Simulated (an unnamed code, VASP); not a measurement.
BPF2: VASP beside the unnamed code

```xyz
4
Lattice="3.2796 0.0000 0.0000 -1.6398 2.8402 0.0000 0.0000 0.0000 32.0000" Properties=species:S:1:pos:R:3 pbc="T T T"
B     0.0000    1.8935   16.3110
P     1.6398    0.9467   15.6837
F     0.0000    1.8935   17.6968
F     1.6398    0.9467   14.0784
```

The cell was built by a generator and needn't be a form met in nature.

Alike in both runs: functional PBE; dispersion D3(BJ); k mesh 9 × 9 × 1; occupations gaussian, width 0.1 eV; no spin polarisation.

The unnamed code relaxed the structure, and its values are those at the end. VASP's run is a single point on that final structure, the one shown.

```csv
,VASP,unnamed code
version,VASP 6.6.1,unnamed code
potentials or method,"VASP PAW PBE potentials, release 64 (B, P, F)","scalar-relativistic, plane waves, PAW"
plane-wave cutoff (eV),520,420
valence electrons in the cell,22,22
```

|  | VASP | unnamed code | unnamed code less VASP |
| --- | --- | --- | --- |
| gap on the k mesh at the Fermi level (eV) | 0.91 | 0.92 | +0.012 |
| least direct gap on the mesh (eV) | 0.91 | 0.92 | +0.012 |
| rms of the force components (eV/Å) | 0.100 | 0.000 | -0.0997 |

With one functional, cell and mesh, what is left measures potentials, basis and numerics.

As with any semilocal functional, this PBE gap is likely too small.
